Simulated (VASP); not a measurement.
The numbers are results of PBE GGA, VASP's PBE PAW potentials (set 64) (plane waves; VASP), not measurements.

VASP input:

### KPOINTS
```
Automatic mesh
0
Gamma
9 9 6
0 0 0
```

POSCAR:
```
PtTe2
1
    2.0420442728    -3.5369240395     0.0000000000
    2.0420442728     3.5369240395     0.0000000000
    0.0000000000     0.0000000000     5.3828961493
Te Pt
2 1
Direct
  0.3333330000   0.6666670000   0.2532536972
  0.6666670000   0.3333330000   0.7467463028
  0.0000000000   0.0000000000   0.0000000000
```

INCAR:
```
! general
SYSTEM   =  PtTe2
PREC     =  Accurate
ENCUT    =  500
LREAL    =  .FALSE.
LASPH    =  .TRUE.

! electronic loop
EDIFF    =  1E-6
NELM     =  100
ALGO     =  Normal
LMAXMIX  =  6

! smearing
ISMEAR   =  1
SIGMA    =  0.1

! functional
GGA      =  PE

! ions
IBRION   =  2
NSW      =  40
ISIF     =  3
EDIFFG   =  -0.02
PSTRESS  =  50

! output
LWAVE    =  .FALSE.
LCHARG   =  .FALSE.
```

POTCAR, in this order: Te Pt (PBE.64 set). Program: vasp_std.

Energy and stress use the plane-wave basis of the starting cell. Unless said otherwise, spin-orbit coupling is left out, though it shifts the bands of the heavy elements here.

Predict the energy per atom (σ→0), volume per atom, band gap (on the k-mesh).

| Item | Value |
|---|---|
| energy per atom (σ→0) | -434.0 kJ/mol of atoms |
| band gap (on the k-mesh) | none (metal, semimetal or under 0.01 eV) |
| volume per atom | 23.81 Å³/atom |

**OSZICAR**
```
...
       N       E                     dE             d eps       ncg     rms          rms(c)
DAV:   1    -0.134964499028E+02   -0.10266E-03   -0.75964E-02  1874   0.201E+00    0.208E-01
DAV:   2    -0.134953519487E+02    0.10980E-02   -0.43135E-03  2105   0.592E-01    0.144E-01
DAV:   3    -0.134951431071E+02    0.20884E-03   -0.55273E-04  2042   0.223E-01    0.552E-02
DAV:   4    -0.134950728413E+02    0.70266E-04   -0.23763E-04  2217   0.107E-01    0.357E-02
DAV:   5    -0.134950728794E+02   -0.38099E-07   -0.17154E-05  2056   0.323E-02    0.239E-02
DAV:   6    -0.134950726661E+02    0.21331E-06   -0.20053E-06  1407   0.114E-02
  10 F= -.11265898E+02 E0= -.11266245E+02  d E =-.583845E-03
```

The compound is PtTe2 in the 1T layered structure. This run relaxes it under an external pressure of 5 GPa. F and E0 in the last line of OSZICAR include the pV term of that pressure, while the energy in the table leaves it out. Symmetry was kept, so distortions that lower it aren't found.
